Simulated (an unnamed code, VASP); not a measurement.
# ZrSe2: VASP beside the unnamed code, part 2 of 3

One calculation is typed for both programs; each brings its own data sets. How far apart do they land? The cell is taken from a series of runs on this material, whose earlier steps may have relaxed, scaled, displaced or heated it; both programs get it as it stands.

VASP 6.6.1 and the unnamed code.

So far: Starting point; the unnamed code: zone-centre phonons, LDA, pair 1.

### 3. VASP: zone-centre phonons, LDA, pair 1

Level of this step: LDA; plane waves and PAW (Zr_sv, Se) (VASP).

The same cell, functional (in two slightly different forms) and mesh now go to VASP, with its own data sets.

Lines of VASP's logs that name or quote its potential files are left out.

INCAR

```
SYSTEM = ZrSe2
PREC = Accurate
ENCUT = 500
EDIFF = 1E-08
NELM = 120
ISMEAR = 0
SIGMA = 0.01
LREAL = .FALSE.
ALGO = Normal
GGA = PW92
NBANDS = 18
LASPH = .TRUE.
LORBIT = 11
LWAVE = .FALSE.
LCHARG = .FALSE.
ISIF = 2
IBRION = 8
GGA_COMPAT = .FALSE.
EFERMI = MIDGAP
NELMDL = -8
KPAR = 2
```

POSCAR

```
ZrSe2
1.0
    3.5046869055      0.0000000000      0.0000000000
   -1.7523434528      3.1290184457      0.0000000000
    0.0000000000      0.0000000000     30.4600000000
Zr Se
1 2
Direct
    0.3358332886      0.6716665772      0.3282994091
    0.6654166890      0.3308333781      0.3837234180
    0.6654166890      0.3308333781      0.2728754002
```

KPOINTS

```
Automatic mesh
0
Gamma
9 9 1
0 0 0
```

The projector-augmented-wave data sets are Zr_sv and Se (LDA family, release 64).

Started as:

```bash
$ mpirun -np 2 vasp_std
```

Numbers of over 12 decimals in the logs are rounded to 6 here.

The program printed:

```text
[banner, memory and clock lines left out]
running    2 mpi-ranks, on    1 nodes
 distrk:  each k-point on    1 cores,    2 groups
 distr:  one band on    1 cores,    1 groups

 POSCAR found type information on POSCAR ZrSe
 POSCAR found :  2 types and       3 ions
|                                                                             |
|               ----> ADVICE to this user running VASP <----                  |
|                                                                             |
|     You enforced a specific xc type in the INCAR file but a different       |
|     [... a line on the potential file left out ...]
|     I HOPE YOU KNOW WHAT YOU ARE DOING!                                     |
|                                                                             |

 LDA part: xc-table for (Slater(with rela. corr.)+PW92), standard interpolation
 POSCAR, INCAR and KPOINTS ok, starting setup
 FFT: planning ... GRIDC
 FFT: planning ... GRID_SOFT
 FFT: planning ... GRID
 WAVECAR not read
 entering main loop
       N       E                     dE             d eps       ncg     rms          rms(c)
DAV:   1     0.155683680738E+03    0.15568E+03   -0.99060E+03  1188   0.940E+02
DAV:   2    -0.385172060370E+01   -0.15954E+03   -0.15677E+03  1264   0.212E+02
DAV:   3    -0.219231944850E+02   -0.18071E+02   -0.17994E+02  1698   0.636E+01
DAV:   4    -0.224391404497E+02   -0.51595E+00   -0.51482E+00  1302   0.972E+00
DAV:   5    -0.224594553899E+02   -0.20315E-01   -0.20292E-01  1440   0.155E+00
DAV:   6    -0.224597203023E+02   -0.26491E-03   -0.26485E-03  1254   0.217E-01
DAV:   7    -0.224597274196E+02   -0.71173E-05   -0.71169E-05  1408   0.282E-02
DAV:   8    -0.224597275797E+02   -0.16015E-06   -0.16006E-06  1256   0.438E-03    0.149E+01
DAV:   9    -0.211581968293E+02    0.13015E+01   -0.51909E+00  1056   0.123E+01    0.635E+00
DAV:  10    -0.210432828100E+02    0.11491E+00   -0.89230E-01  1090   0.485E+00    0.247E+00
DAV:  11    -0.210174090533E+02    0.25874E-01   -0.16617E-01  1124   0.214E+00    0.470E-01
DAV:  12    -0.210154062180E+02    0.20028E-02   -0.11811E-02  1322   0.729E-01    0.209E-01
DAV:  13    -0.210150152265E+02    0.39099E-03   -0.28595E-03  1132   0.356E-01    0.725E-02
DAV:  14    -0.210150861336E+02   -0.70907E-04   -0.35125E-04  1092   0.129E-01    0.444E-02
[...]
DAV:  22    -0.210161435952E+02   -0.42444E-05   -0.96419E-08  1108   0.140E-03    0.654E-04
DAV:  23    -0.210161511694E+02   -0.75742E-05   -0.32248E-07   986   0.144E-03    0.405E-04
DAV:  24    -0.210161538280E+02   -0.26586E-05   -0.75334E-08  1086   0.872E-04    0.418E-04
DAV:  25    -0.210161552883E+02   -0.14602E-05   -0.34192E-08  1032   0.527E-04    0.203E-04
DAV:  26    -0.210161557045E+02   -0.41621E-06   -0.11868E-09   968   0.208E-04    0.560E-05
DAV:  27    -0.210161559758E+02   -0.27136E-06   -0.76651E-10   922   0.132E-04    0.471E-05
DAV:  28    -0.210161560351E+02   -0.59294E-07    0.74276E-10   828   0.846E-05    0.196E-05
DAV:  29    -0.210161560425E+02   -0.73337E-08    0.10066E-09   580   0.283E-05
   1 F= -.21016156E+02 E0= -.21016156E+02  d E =0.000000E+00
 Linear response reoptimize wavefunctions to high precision
DAV:   1    -0.210161560478E+02   -0.53401E-08    0.99971E-10   720   0.197E-05
DAV:   2    -0.210161560478E+02   -0.36380E-11    0.10328E-09   570   0.610E-06
DAV:   3    -0.210161560478E+02   -0.23647E-10    0.10317E-09   544   0.273E-06
 Linear response DOF=           6
 Linear response progress:
  Degree of freedom:   1/  6
       N       E                     dE             d eps       ncg     rms          rms(c)
RMM:   1    -0.687337011625E+00   -0.68734E+00    0.28888E+00  1663   0.137E+01
RMM:   2    -0.636153296767E+00    0.51184E-01   -0.18243E-01  2332   0.257E+00    0.214E-01
RMM:   3    -0.638215814252E+00   -0.20625E-02   -0.36942E-02  2648   0.753E-01    0.884E-02
RMM:   4    -0.640506930505E+00   -0.22911E-02   -0.73480E-03  3335   0.264E-01    0.516E-02
RMM:   5    -0.640802379694E+00   -0.29545E-03   -0.58011E-04  3307   0.875E-02    0.146E-02
RMM:   6    -0.640756930941E+00    0.45449E-04   -0.85038E-05  3403   0.378E-02    0.189E-03
RMM:   7    -0.640734957887E+00    0.21973E-04   -0.23921E-05  3437   0.183E-02    0.155E-03
[...]
N       E                     dE             d eps       ncg     rms          rms(c)
RMM:   1    -0.691302152837E+00   -0.69130E+00    0.28974E+00  1032   0.138E+01
RMM:   2    -0.639802142749E+00    0.51500E-01   -0.18300E-01  1423   0.258E+00    0.211E-01
RMM:   3    -0.641863128536E+00   -0.20610E-02   -0.37030E-02  1589   0.757E-01    0.869E-02
RMM:   4    -0.644063466669E+00   -0.22003E-02   -0.68601E-03  2025   0.266E-01    0.502E-02
RMM:   5    -0.644416998233E+00   -0.35353E-03   -0.71357E-04  2003   0.913E-02    0.157E-02
RMM:   6    -0.644373146549E+00    0.43852E-04   -0.10183E-04  2079   0.393E-02    0.191E-03
RMM:   7    -0.644350163292E+00    0.22983E-04   -0.26894E-05  2123   0.182E-02    0.164E-03
RMM:   8    -0.644343834115E+00    0.63292E-05   -0.12548E-05  2201   0.102E-02    0.988E-04
RMM:   9    -0.644348281246E+00   -0.44471E-05   -0.60618E-06  2118   0.617E-03    0.159E-04
RMM:  10    -0.644350214150E+00   -0.19329E-05   -0.41430E-06  2235   0.390E-03    0.209E-04
[...]
RMM:   9    -0.814545750005E+00   -0.49098E-05    0.35145E-05  1924   0.479E-03    0.893E-04
RMM:  10    -0.814544111990E+00    0.16380E-05    0.13233E-05  1945   0.341E-03    0.432E-04
RMM:  11    -0.814538691178E+00    0.54208E-05    0.69678E-06  1936   0.296E-03    0.341E-04
RMM:  12    -0.814540372895E+00   -0.16817E-05    0.51004E-06  1980   0.185E-03    0.119E-04
RMM:  13    -0.814540382761E+00   -0.98665E-08    0.33019E-06  1994   0.150E-03    0.553E-05
RMM:  14    -0.814539846872E+00    0.53589E-06    0.77605E-06  1913   0.123E-03    0.230E-05
RMM:  15    -0.814539637858E+00    0.20901E-06    0.54985E-06  1993   0.103E-03    0.251E-05
RMM:  16    -0.814539312299E+00    0.32556E-06    0.21041E-06  1967   0.871E-04    0.207E-05
RMM:  17    -0.814539172068E+00    0.14023E-06    0.43794E-07  2023   0.732E-04    0.235E-05
 first order change of Fermi-energy  -0.33641E-04
 force on displaced ion       1 direction 3 :  -0.000   0.001 -15.274
 Linear response progress:
  Degree of freedom:   4/  6
       N       E                     dE             d eps       ncg     rms          rms(c)
RMM:   1    -0.830147454549E-01   -0.83015E-01   -0.22335E-02  3726   0.130E+00
RMM:   2    -0.770583519961E-01    0.59564E-02   -0.72372E-03  2841   0.390E-01    0.952E-02
RMM:   3    -0.773751965050E-01   -0.31684E-03   -0.79493E-04  3101   0.129E-01    0.527E-02
RMM:   4    -0.777819771593E-01   -0.40678E-03   -0.28131E-04  3076   0.763E-02    0.975E-03
RMM:   5    -0.777867696746E-01   -0.47925E-05   -0.80380E-05  3482   0.311E-02    0.527E-03
RMM:   6    -0.777897259790E-01   -0.29563E-05   -0.15877E-05  3566   0.130E-02    0.270E-03
RMM:   7    -0.777950982659E-01   -0.53723E-05   -0.36208E-06  3583   0.589E-03    0.167E-03
RMM:   8    -0.777970640795E-01   -0.19658E-05   -0.12624E-06  3615   0.291E-03    0.354E-04
RMM:   9    -0.777976604045E-01   -0.59632E-06    0.64874E-06  3667   0.138E-03    0.242E-04
RMM:  10    -0.777976706820E-01   -0.10278E-07   -0.14962E-06  3758   0.688E-04    0.824E-05
RMM:  11    -0.777977069718E-01   -0.36290E-07    0.25485E-06  3821   0.347E-04    0.657E-05
RMM:  12    -0.777976317729E-01    0.75199E-07   -0.51334E-07  3726   0.183E-04    0.863E-06
RMM:  13    -0.777976355106E-01   -0.37377E-08    0.66607E-07  3843   0.964E-05    0.731E-06
RMM:  14    -0.777976513100E-01   -0.15799E-07   -0.12714E-07  3749   0.525E-05    0.654E-06
RMM:  15    -0.777976532745E-01   -0.19644E-08    0.21177E-07  3777   0.281E-05    0.405E-06
RMM:  16    -0.777976533459E-01   -0.71463E-10   -0.44080E-08  3629   0.154E-05    0.333E-06
 first order change of Fermi-energy  -0.94651E-05
 force on displaced ion       2 direction 1 :  -2.293   0.030  -0.003
 Linear response progress:
  Degree of freedom:   5/  6
       N       E                     dE             d eps       ncg     rms          rms(c)
RMM:   1    -0.841998593060E-01   -0.84200E-01   -0.22342E-02  2294   0.131E+00
RMM:   2    -0.778903316407E-01    0.63095E-02   -0.72132E-03  1750   0.387E-01    0.958E-02
RMM:   3    -0.781833936162E-01   -0.29306E-03   -0.84423E-04  1908   0.132E-01    0.531E-02
RMM:   4    -0.785787488736E-01   -0.39536E-03   -0.27883E-04  1862   0.765E-02    0.981E-03
RMM:   5    -0.785781459789E-01    0.60289E-06   -0.84292E-05  2129   0.319E-02    0.536E-03
RMM:   6    -0.785806722528E-01   -0.25263E-05   -0.15150E-05  2174   0.133E-02    0.268E-03
RMM:   7    -0.785864143653E-01   -0.57421E-05   -0.21969E-06  2199   0.596E-03    0.170E-03
RMM:   8    -0.785886956697E-01   -0.22813E-05   -0.66377E-07  2174   0.292E-03    0.398E-04
RMM:   9    -0.785890079752E-01   -0.31231E-06    0.51813E-06  2275   0.139E-03    0.299E-04
RMM:  10    -0.785892157443E-01   -0.20777E-06   -0.11277E-06  2265   0.707E-04    0.532E-05
RMM:  11    -0.785892777917E-01   -0.62047E-07    0.19385E-06  2327   0.362E-04    0.333E-05
RMM:  12    -0.785892595828E-01    0.18209E-07   -0.39913E-07  2360   0.184E-04    0.918E-06
RMM:  13    -0.785892426728E-01    0.16910E-07    0.48483E-07  2254   0.973E-05    0.116E-05
RMM:  14    -0.785892211986E-01    0.21474E-07   -0.13502E-07  2287   0.541E-05    0.802E-06
RMM:  15    -0.785892581986E-01   -0.37000E-07    0.93451E-08  2115   0.374E-05    0.104E-05
RMM:  16    -0.785892529381E-01    0.52604E-08    0.39255E-09  2278   0.203E-05    0.468E-06
 first order change of Fermi-energy  -0.31163E+00
 force on displaced ion       2 direction 2 :   0.000  -3.016   0.100
 Linear response progress:
  Degree of freedom:   6/  6
       N       E                     dE             d eps       ncg     rms          rms(c)
RMM:   1    -0.130552754844E+00   -0.13055E+00   -0.15415E-02  2297   0.133E+00
RMM:   2    -0.122702112883E+00    0.78506E-02   -0.79034E-03  1746   0.396E-01    0.196E-01
RMM:   3    -0.122589032538E+00    0.11308E-03   -0.89243E-04  1744   0.147E-01    0.134E-01
RMM:   4    -0.122615088811E+00   -0.26056E-04   -0.38038E-04  1893   0.786E-02    0.571E-02
RMM:   5    -0.122660381758E+00   -0.45293E-04   -0.11144E-04  1952   0.427E-02    0.832E-03
RMM:   6    -0.122634145731E+00    0.26236E-04   -0.40002E-05  2111   0.207E-02    0.431E-03
RMM:   7    -0.122629711903E+00    0.44338E-05   -0.12027E-05  2171   0.984E-03    0.188E-03
RMM:   8    -0.122631458223E+00   -0.17463E-05   -0.47969E-06  2167   0.455E-03    0.628E-04
RMM:   9    -0.122632704151E+00   -0.12459E-05   -0.21151E-06  2213   0.214E-03    0.268E-04
RMM:  10    -0.122632804252E+00   -0.10010E-06    0.35648E-06  2224   0.105E-03    0.157E-04
RMM:  11    -0.122632889641E+00   -0.85389E-07    0.58053E-07  2094   0.623E-04    0.924E-05
RMM:  12    -0.122633018283E+00   -0.12864E-06    0.45906E-07  2154   0.396E-04    0.658E-05
RMM:  13    -0.122633509902E+00   -0.49162E-06   -0.19819E-07  2011   0.347E-04    0.535E-05
RMM:  14    -0.122633629773E+00   -0.11987E-06   -0.61364E-08  2171   0.190E-04    0.290E-05
RMM:  15    -0.122633728944E+00   -0.99171E-07   -0.89864E-08  2148   0.111E-04    0.104E-05
RMM:  16    -0.122633767478E+00   -0.38534E-07    0.10874E-07  2173   0.705E-05    0.992E-06
RMM:  17    -0.122633789349E+00   -0.21871E-07   -0.75742E-08  2050   0.502E-05    0.645E-06
RMM:  18    -0.122633810217E+00   -0.20868E-07   -0.76043E-08  2197   0.266E-05    0.313E-06
RMM:  19    -0.122633822380E+00   -0.12163E-07    0.20535E-08  1932   0.203E-05    0.216E-06
RMM:  20    -0.122633820520E+00    0.18599E-08    0.30690E-08  2077   0.113E-05    0.993E-07
 first order change of Fermi-energy   0.88483E+00
 force on displaced ion       2 direction 3 :  -0.000   0.146 -10.837
 Linear response finished
```

Parts of OUTCAR (step 3):

```text
ion  position               nearest neighbor table
   1  0.336  0.672  0.328-   3 2.66   2 2.66   3 2.66   2 2.66   3 2.67   2 2.67
   2  0.665  0.331  0.384-   1 2.66   1 2.66   1 2.67
   3  0.665  0.331  0.273-   1 2.66   1 2.66   1 2.67

  LATTYP: Found a base centered orthorhombic cell.
 ALAT       =     3.5046869055
 B/A-ratio  =     1.7856193892
 C/A-ratio  =     8.6912185942

 Subroutine GETGRP returns: Found  4 space group operations
 (whereof  2 operations were pure point group operations)

The static configuration has the point symmetry C_1h.
 The point group associated with its full space group is C_2v.

 Found     25 irreducible k-points:

   k-points           NKPTS =     25   k-points in BZ     NKDIM =     25   number of bands    NBANDS=     18

   dimension x,y,z NGX =    28 NGY =   28 NGZ =  224
   dimension x,y,z NGXF=    56 NGYF=   56 NGZF=  448

   ENCUT  =  500.0 eV  36.75 Ry    6.06 a.u.   6.39  6.54 55.54*2*pi/ulx,y,z

   NELECT =      24.0000    total number of electrons

 k-points in reciprocal lattice and weights: Automatic mesh
   0.00000000  0.00000000  0.00000000       0.012
   0.11111111  0.00000000  0.00000000       0.049
   0.22222222  0.00000000  0.00000000       0.049
   0.33333333  0.00000000  0.00000000       0.049
   0.44444444  0.00000000  0.00000000       0.049
   0.00000000  0.11111111  0.00000000       0.025
   0.11111111  0.11111111  0.00000000       0.049
   0.22222222  0.11111111  0.00000000       0.049
   0.33333333  0.11111111  0.00000000       0.049
[...]
0.00000000  0.44444444  0.00000000       0.025
   0.11111111  0.44444444  0.00000000       0.025

 average (electrostatic) potential at core
       1 -87.1241       2 -67.2100       3 -67.2100

  Total        1.8030125      0.6941867      0.1099757     -0.0000000      0.0000000      0.0000000
  in kB        8.6481274      3.3296579      0.5274971     -0.0000000      0.0000000      0.0000000
  external PRESSURE =       4.1684275 kB  Pullay stress =       0.0000000 kB

  energy-cutoff  :      500.00
  volume of cell :      334.03
      direct lattice vectors                 reciprocal lattice vectors
     3.504686905  0.000000000  0.000000000     0.285332193  0.159794520  0.000000000
    -1.752343453  3.129018446  0.000000000     0.000000000  0.319589040  0.000000000
     0.000000000  0.000000000 30.460000000     0.000000000  0.000000000  0.032829941

 POSITION                                       TOTAL-FORCE (eV/Angst)
 -----------------------------------------------------------------------------------
     -0.00000      2.10166     10.00000        -0.000000      0.001801      0.000000
      1.75234      1.03518     11.68822         0.000000     -0.000901      0.035454
      1.75234      1.03518      8.31178         0.000000     -0.000901     -0.035454
 -----------------------------------------------------------------------------------
    total drift:                               -0.000000     -0.000098      0.000001

 Eigenvectors and eigenvalues of the dynamical matrix
 ----------------------------------------------------

   1 f  =    8.035445 THz    50.488188 2PiTHz  268.033582 cm-1    33.231914 meV
             X         Y         Z           dx          dy          dz
     -0.000000  2.101657 10.000000     0.000000   -0.000000   -0.796089
      1.752343  1.035184 11.688215     0.000000   -0.007762    0.427856
      1.752343  1.035184  8.311785    -0.000000    0.007762    0.427856

   2 f  =    6.595083 THz    41.438131 2PiTHz  219.988300 cm-1    27.275061 meV
             X         Y         Z           dx          dy          dz
     -0.000000  2.101657 10.000000    -0.000000    0.063992   -0.000000
      1.752343  1.035184 11.688215     0.000000   -0.034067    0.704835
      1.752343  1.035184  8.311785     0.000000   -0.034067   -0.704835

   3 f  =    5.964729 THz    37.477496 2PiTHz  198.961934 cm-1    24.668125 meV
             X         Y         Z           dx          dy          dz
     -0.000000  2.101657 10.000000    -0.000000    0.793452    0.000000
      1.752343  1.035184 11.688215     0.000000   -0.426625   -0.056639
      1.752343  1.035184  8.311785     0.000000   -0.426625    0.056639

   4 f  =    5.325497 THz    33.461082 2PiTHz  177.639446 cm-1    22.024474 meV
             X         Y         Z           dx          dy          dz
     -0.000000  2.101657 10.000000    -0.796124   -0.000000    0.000000
      1.752343  1.035184 11.688215     0.427894    0.000000    0.000000
      1.752343  1.035184  8.311785     0.427894    0.000000   -0.000000

   5 f  =    2.368348 THz    14.880768 2PiTHz   78.999579 cm-1     9.794695 meV
             X         Y         Z           dx          dy          dz
     -0.000000  2.101657 10.000000    -0.000000    0.000000   -0.008659
      1.752343  1.035184 11.688215    -0.000000    0.707064    0.004772
      1.752343  1.035184  8.311785     0.000000   -0.707064    0.004772

   6 f  =    1.951482 THz    12.261520 2PiTHz   65.094418 cm-1     8.070676 meV
             X         Y         Z           dx          dy          dz
     -0.000000  2.101657 10.000000     0.000000    0.000000   -0.000000
      1.752343  1.035184 11.688215     0.707107    0.000000    0.000000
      1.752343  1.035184  8.311785    -0.707107   -0.000000    0.000000

   7 f/i=    0.000202 THz     0.001272 2PiTHz    0.006751 cm-1     0.000837 meV
             X         Y         Z           dx          dy          dz
     -0.000000  2.101657 10.000000     0.605133   -0.000000    0.000000
      1.752343  1.035184 11.688215     0.562945   -0.000000    0.000000
      1.752343  1.035184  8.311785     0.562945   -0.000000    0.000000

   8 f/i=    0.000345 THz     0.002169 2PiTHz    0.011517 cm-1     0.001428 meV
             X         Y         Z           dx          dy          dz
     -0.000000  2.101657 10.000000     0.000000   -0.000000   -0.605118
      1.752343  1.035184 11.688215     0.000000    0.000094   -0.562953
      1.752343  1.035184  8.311785     0.000000   -0.000094   -0.562953

   9 f/i=    0.002763 THz     0.017360 2PiTHz    0.092160 cm-1     0.011426 meV
             X         Y         Z           dx          dy          dz
     -0.000000  2.101657 10.000000     0.000000    0.605259   -0.000000
      1.752343  1.035184 11.688215     0.000000    0.562877   -0.000270
      1.752343  1.035184  8.311785     0.000000    0.562877    0.000270

 ELASTIC MODULI CONTR FROM IONIC RELAXATION (kBar)
 Direction    XX          YY          ZZ          XY          YZ          ZX
 --------------------------------------------------------------------------------
 XX         -65.5584    -16.7388   -118.4652      0.0000      0.0000      0.0000
 YY         -16.7388    -55.6683   -122.9914      0.0000     -0.0000      0.0000
 ZZ        -118.4652   -122.9914   -381.4306      0.0000      0.0000      0.0000
 XY           0.0000      0.0000      0.0000    -38.5513     -0.0000      0.0000
 YZ           0.0000     -0.0000      0.0000     -0.0000    -52.9055      0.0000
 ZX           0.0000      0.0000      0.0000      0.0000      0.0000    -24.1335
 --------------------------------------------------------------------------------
```

### 4. Differences

Known differences besides the potentials themselves: fixed occupations in the unnamed code, narrow Gaussian smearing in VASP; the unnamed code cuts the interaction across the vacuum, VASP repeats the sheet without a dipole correction; the data sets hold 44 valence electrons in the unnamed code (on its PAW soft_1 files) and 24 in VASP; the cutoff is 420 eV in the unnamed code and 500 eV in VASP; VASP's log shows a relativistic correction to its local exchange, the unnamed code's none. Total energies have different zeros and are not compared.

Compared:

| quantity | unnamed code | VASP | difference |
| --- | --- | --- | --- |
| optical mode 1 (cm⁻¹) | 64.5 | 65.1 | -0.93 % |
| optical mode 2 (cm⁻¹) | 78.4 | 79.0 | -0.80 % |
| optical mode 3 (cm⁻¹) | 176.6 | 177.6 | -0.57 % |
| optical mode 4 (cm⁻¹) | 197.9 | 199.0 | -0.54 % |
| optical mode 5 (cm⁻¹) | 219.2 | 220.0 | -0.34 % |
| optical mode 6 (cm⁻¹) | 267.9 | 268.0 | -0.06 % |

Modes are paired by rising frequency, not by their patterns, so a pair may set unlike modes beside each other; they are those without the splitting of longitudinal modes. Where the cell holds vacuum, a pressure given here is an average over it and none of the material.

(Continued in part 3 of 3.)

[Lines on the potential files, build, host, timing and source positions are cut from VASP's logs without a mark.]

[Logs are printed without paths, hosts, clocks, repeated set-up lines and the standing remarks that a program may print on its own settings, such as how far it seeks lower states.]

[Hosts, paths, dates, database ids (printed as entryN), source tags and the programs' standing remarks are cut or masked in the printed files.]

[VASP runs that did not converge can be left out without a line of their own.]
